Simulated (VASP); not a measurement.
Method: LDA (Ceperley-Alder, Perdew-Zunger), VASP's LDA PAW potentials (set 64) (plane waves; VASP).

Gaps are without spin-orbit coupling.

Problem. Order these relaxed crystals by band gap, smallest first: KCl, Fm-3m (225); BaF2, Fm-3m (225); KTaO3, Pm-3m (221); CaO, Fm-3m (225).

Solution. KTaO3, Pm-3m (221) (2.06 eV), CaO, Fm-3m (225) (3.43 eV), KCl, Fm-3m (225) (5.10 eV), BaF2, Fm-3m (225) (6.60 eV)
